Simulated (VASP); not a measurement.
F at a quarter monolayer on a four-layer 2×2 slab of Pd (fcc) (100), all atoms relaxed. All values below come from PBE GGA, VASP's PBE PAW potentials (set 64) (plane waves; VASP 6.6.1). Settings: PREC = Normal, EDIFF = 1E-5, 400 eV cut-off, 5×5×1 Γ-centred mesh, first-order Methfessel-Paxton smearing of 0.10 eV, potentials Pd F.

Adsorption energies count from the clean slab and half a F2 molecule; negative means bound. No zero-point terms. The runs are without spin polarisation. Each keeps the symmetry of its starting site, so F can move up or down but not slide sideways, and an end point need not be a true minimum.

Question: Starting from the sites hollow, bridge, which ends lowest, and with what geometry?

Answer: The start at bridge.
```json
[
 {"starting site": "hollow", "adsorption energy (eV)": "-2.21", "Pd neighbours at the end": "4", "shortest bond to Pd (Å)": "2.40", "height above the top layer (Å)": "1.33", "change of the top face's work function (eV)": "+0.80"},
 {"starting site": "bridge", "adsorption energy (eV)": "-2.32", "Pd neighbours at the end": "2", "shortest bond to Pd (Å)": "2.11", "height above the top layer (Å)": "1.57", "change of the top face's work function (eV)": "+1.03"}
]
```

Runs of the series that failed, ran out of time, didn't relax or are held back are left out.
